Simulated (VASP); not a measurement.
Data:

```
CaF2
1.0
    3.90356     0.00000     0.00000
    0.00000     5.52047     0.00000
    0.00000     0.00000    26.87681
Ca F
6 12
Direct
  0.00000   0.00000   0.31845
  0.50000   0.50000   0.39107
  0.00000   0.00000   0.46369
  0.50000   0.50000   0.53631
  0.00000   0.00000   0.60893
  0.50000   0.50000   0.68155
  0.50000   0.25000   0.31845
  0.00000   0.25000   0.39107
  0.00000   0.75000   0.39107
  0.50000   0.75000   0.31845
  0.50000   0.25000   0.46369
  0.00000   0.25000   0.53631
  0.00000   0.75000   0.53631
  0.50000   0.75000   0.46369
  0.50000   0.25000   0.60893
  0.00000   0.25000   0.68155
  0.00000   0.75000   0.68155
  0.50000   0.75000   0.60893
```

Level of theory: PBE GGA, VASP's PBE PAW potentials (set 64) (plane waves; VASP). Numerical set-up: PREC = Normal, LREAL = Auto, EDIFF = 1E-5, 450 eV cut-off, 5×4×1 Γ-centred mesh, Gaussian smearing of 0.050 eV, potentials Ca_sv F.

### Question
The ions are relaxed. Which structure does the run end with?

### Answer

```
CaF2
1.0
    3.90356     0.00000     0.00000
    0.00000     5.52047     0.00000
    0.00000     0.00000    26.87681
Ca F
6 12
Direct
  0.00000   0.00000   0.32448
  0.50000   0.50000   0.38690
  0.00000   0.00000   0.46539
  0.50000   0.50000   0.53461
  0.00000   0.00000   0.61310
  0.50000   0.50000   0.67552
  0.50000   0.23686   0.31760
  0.00000   0.25128   0.39143
  0.00000   0.74872   0.39143
  0.50000   0.76314   0.31760
  0.50000   0.25032   0.46307
  0.00000   0.24968   0.53693
  0.00000   0.75032   0.53693
  0.50000   0.74968   0.46307
  0.50000   0.24872   0.60857
  0.00000   0.26314   0.68240
  0.00000   0.73686   0.68240
  0.50000   0.75128   0.60857
```

### Question
How much energy does the relaxation gain?

### Answer
The energy (σ→0) changes by -19.9 meV/atom, in 10 ionic steps.

The cell is a thin slab with vacuum, built from CaF2 (fluorite): (110) face.
